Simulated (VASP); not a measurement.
# RbSrCl$_{3}$ in VASP 6.6.1, single-point calculation

INCAR

```
NSW = 0
GGA = PE
PREC = Accurate
SIGMA = 0.02
ISIF = 2
LREAL = .FALSE.
NELM = 92
ISMEAR = -1
NBANDS = 28
LCHARG = .FALSE.
LWAVE = .FALSE.
IBRION = -1
ENCUT = 520
EDIFF = 1E-7
LASPH = .TRUE.
```

KPOINTS

```
KPOINTS created by Atomic Simulation Environment
0
Gamma
4 4 4
0 0 0
```

POSCAR

```
Rb Sr Cl
 1.0000000000000000
     0.0000000000000000    5.8716410000000003    0.0000000000000000
     5.8716410000000003    0.0000000000000000    0.0000000000000000
     0.0000000000000000    0.0000000000000000    5.8716410000000003
 Rb  Sr  Cl
   1   1   3
Cartesian
  0.0000000000000000  0.0000000000000000  0.0000000000000000
  2.9358204999999997  2.9358204999999997  2.9358204999999997
  2.9358204999999997  2.9358204999999997  0.0000000000000000
  2.9358204999999997  0.0000000000000000  2.9358204999999997
  0.0000000000000000  2.9358204999999997  2.9358204999999997
```

The recommended PBE PAW datasets give the neutral cell 40 valence electrons.

Command

```
mpirun -np 1 vasp_std
```

Standard output (part)

```
|     EEEEEEE  RRRRRR   RRRRRR   OOOOOOO  RRRRRR      ###     ###     ###     |
|     E        R     R  R     R  O     O  R     R     ###     ###     ###     |
|     E        R     R  R     R  O     O  R     R     ###     ###     ###     |
|     EEEEE    RRRRRR   RRRRRR   O     O  RRRRRR       #       #       #      |
|     E        R    R   R    R   O     O  R    R      ###     ###     ###     |
|     EEEEEEE  R     R  R     R  OOOOOOO  R     R     ###     ###     ###     |
|     ERROR: the triple product of the basis vectors is negative exchange     |
|     two basis vectors                                                       |
|       ---->  I REFUSE TO CONTINUE WITH THIS SICK JOB ... BYE!!! <----       |
```

VASP stopped before the first electronic step.

Question: What is wrong with this input?

Answer: Left-handed cell vectors. VASP stopped before the first electronic step.

The VASP run behind this (5 atoms in its input) lasted 0.9 s of wall time on one MPI rank of Intel Xeon Platinum 8488C. The host was shared with other jobs.
